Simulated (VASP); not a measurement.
A cell of HfO₂ (fluorite) near equilibrium:

```yaml
crystal:
  lattice:
    - [0.00000, 2.53621, 2.53621]
    - [2.53621, 0.00000, 2.53621]
    - [2.53621, 2.53621, 0.00000]
  atoms:
    - { symbol: Hf, position: [0.00000, 0.00000, 0.00000] }
    - { symbol: O, position: [0.25000, 0.25000, 0.25000] }
    - { symbol: O, position: [0.75000, 0.75000, 0.75000] }
```

All values below come from PBE GGA, VASP's PBE PAW potentials (set 64) (plane waves; VASP 6.6.1).

Unless said otherwise, spin-orbit coupling is left out, though it shifts the bands of the heavy elements here.

```
run               ΔE (meV/atom)    σxx    σyy    σzz  largest shear component, with its sign (GPa)  largest force (eV/Å)  gap (eV)
----------------  -------------  -----  -----  -----  --------------------------------------------  --------------------  --------
as it is                    0.0  -0.25  -0.25  -0.25                                          0.00                 0.000      3.80
after one change            4.0  -8.43  -1.59  -1.59                                          0.00                 0.000      3.69
```
Stress is in GPa, positive when the cell is compressed; gaps are those on the k-mesh, and 0.00 means metallic.

### Question
What was changed between the two runs?
A. atom 3 (O) moved by -0.050 Å along x
B. uniaxial strain of +1.5 % along x
C. biaxial strain of -2.0 % in the xz plane
D. biaxial strain of +2.0 % in the xz plane

### Answer
B, uniaxial strain of +1.5 % along x

The compound is HfO2 in the fluorite structure, the high-temperature cubic form, which is unstable at 0 K; the monoclinic form is the stable one.
